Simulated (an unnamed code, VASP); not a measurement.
# InBiH2: VASP beside the unnamed code

Contents of INCAR:

```
PREC = Accurate
ENCUT = 520
EDIFF = 1E-7
ISMEAR = 0
SIGMA = 0.1
LREAL = False
LASPH = True
NELM = 100
ALGO = Normal
ISIF = 2
LWAVE = False
LCHARG = False
LDIPOL = True
IDIPOL = 3
DIPOL = 0.5 0.5 0.500
GGA = PE
IVDW = 12
NBANDS = 23
```

KPOINTS

```
regular mesh
0
Gamma
  6 6 1
```

Contents of POSCAR:

```
InBiH2
1.0
    4.7357000000      0.0000000000      0.0000000000
   -2.3678500000      4.1012365047      0.0000000000
    0.0000000000      0.0000000000     32.0000000000
In Bi H
1 1 2
Direct
    0.3333333333      0.6666666667      0.5151041667
    0.6666666667      0.3333333333      0.4848958333
    0.3333333333      0.6666666667      0.5691666667
    0.6666666667      0.3333333333      0.4289583333
```

Input for the unnamed code:

```yaml
crystal:
  lattice:
    - [4.7357, 0.0, 0.0]
    - [-2.36785, 4.1012365047, 0.0]
    - [0.0, 0.0, 32.0]
  atoms:
    - { symbol: In, position: [0.3333333333, 0.6666666667, 0.5151041667] }
    - { symbol: Bi, position: [0.6666666667, 0.3333333333, 0.4848958333] }
    - { symbol: H, position: [0.3333333333, 0.6666666667, 0.5691666667] }
    - { symbol: H, position: [0.6666666667, 0.3333333333, 0.4289583333] }
  periodic: [true, true, false]
basis:
  ecutwfc: 420
kpoints:
  mp_grid: { grid: [6, 6, 1] }
hamiltonian:
  xc: pbe
  dispersion: d3bj
scf:
  occupations: { method: gaussian, width: 0.1 }
output:
  forces: true
  stress: true
  eigenvalues: true
```

The cell was built by a generator and needn't be a form met in nature.

Alike in both runs: task single point; functional PBE; dispersion D3(BJ); k mesh 6 × 6 × 1; occupations gaussian, width 0.1 eV; no spin polarisation.

|  | VASP | unnamed code |
| --- | --- | --- |
| version | VASP 6.6.1 | unnamed code |
| potentials or method | VASP PAW PBE potentials, release 64 (In_d, Bi_d, H) | scalar-relativistic, plane waves, PAW |
| plane-wave cutoff (eV) | 520 | 420 |
| valence electrons in the cell | 30 | 30 |

|  | VASP | unnamed code | unnamed code less VASP |
| --- | --- | --- | --- |
| gap on the k mesh at the Fermi level (eV) | 0.41 | 0.42 | +0.007 |
| least direct gap on the mesh (eV) | 0.41 | 0.42 | +0.007 |
| rms of the force components (eV/Å) | 0.073 | 0.079 | +0.0060 |

Atom by atom the forces differ by 0.007 eV/Å (rms over components).

Caveats: spin-orbit coupling is left out, which as a rule narrows the gap of such compounds by several tenths of an eV. As with any semilocal functional, this PBE gap is likely too small.
